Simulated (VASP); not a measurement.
# SiH₂SO: constrained RPA: how the levels kept from screening move one pair's Coulomb integrals

SiH₂SO, molecule in box, 5 atoms in the cell. PBE, constrained RPA for the effective Coulomb interaction; PAW potentials O_GW, Si_GW, S_GW, H_GW (PBE set).

Room added around the molecule (Å): 8; Target states: HOMO and LUMO; Empty bands asked for: 292; Cutoff of the response function (eV): 80.

## Input

INCAR.step1:
```
ENCUT = 420
PREC = Accurate
ISMEAR = -1
SIGMA = 0.02
LASPH = True
EDIFF = 1E-7
GGA = PE
ALGO = Normal
NELM = 150
LWAVE = True
LCHARG = False
```

INCAR.step2, as INCAR.step1 but for:
```
- NELM = 150
+ NELM = 40
+ NELMIN = 12
+ NBANDS = 301
+ LOPTICS = True
```

INCAR.step3:
```
ENCUT = 420
PREC = Accurate
ISMEAR = -1
SIGMA = 0.02
LASPH = True
GGA = PE
ALGO = CRPA
NBANDS = 304
ENCUTGW = 80
PRECFOCK = Fast
LOCALIZED_BASIS = BLOCH
LWAVE = False
LCHARG = False
NTARGET_STATES = 9 10
```

INCAR.step4, as INCAR.step3 but for:
```
+ NCRPA_BANDS = 9 10
```

INCAR.step5 to INCAR.step6 change the same tag again: NCRPA_BANDS = 8 9 10 11, 7 8 9 10 11 12.

KPOINTS:
```
k-points
0
Gamma
  1 1 1
```

POSCAR:
```
SiH2SO
1.0
   10.7200000000      0.0000000000      0.0000000000
    0.0000000000     10.4300000000      0.0000000000
    0.0000000000      0.0000000000      8.6900000000
O Si S H
1 1 1 2
Direct
    0.3732416000      0.4459108300      0.4605235900
    0.3954337700      0.6002924200      0.4888665100
    0.5936147400      0.6163326900      0.5394764100
    0.4390345100      0.3836673100      0.4672669700
    0.6267584000      0.4921620300      0.5291657100
```

Commands (each step's output is kept before the next begins):
```
cat potpaw_PBE.64/O_GW/POTCAR potpaw_PBE.64/Si_GW/POTCAR potpaw_PBE.64/S_GW/POTCAR potpaw_PBE.64/H_GW/POTCAR > POTCAR
cp INCAR.step1 INCAR
mpirun -np 4 vasp_std > vasp.out
cp INCAR.step2 INCAR
mpirun -np 4 vasp_std > vasp.out
cp INCAR.step3 INCAR
mpirun -np 4 vasp_std > vasp.out
rm WFULL*.tmp
cp INCAR.step4 INCAR
mpirun -np 4 vasp_std > vasp.out
rm WFULL*.tmp
cp INCAR.step5 INCAR
mpirun -np 4 vasp_std > vasp.out
rm WFULL*.tmp
cp INCAR.step6 INCAR
mpirun -np 4 vasp_std > vasp.out
```

## Result

- Smallest screened Coulomb mean in the table (eV): 6.77
- Largest (eV): 6.98

The same integrals with different levels kept from screening:

| Transitions left out of the screening | Number of target states | Screened Coulomb mean (eV) | Screened exchange between states (eV) | Bare exchange between states (eV) |
|---|---|---|---|---|
| nothing | 2 | 6.77 | 0.37 | 1.00 |
| HOMO and LUMO (bands 9 to 10) | 2 | 6.78 | 0.59 | 1.00 |
| HOMO-1 to LUMO+1 (bands 8 to 11) | 2 | 6.93 | 0.59 | 1.00 |
| HOMO-2 to LUMO+2 (bands 7 to 12) | 2 | 6.98 | 0.63 | 1.00 |

Target levels:

| Band | Energy (eV) | Occupation |
|---|---|---|
| 9 | -5.59 | 1.00 |
| 10 | -2.07 | 0.00 |

VASP 6.6.1 took 100 s on 4 cores (Intel Xeon Platinum 8375C @ 2.90GHz (Ice Lake)), a shared host.
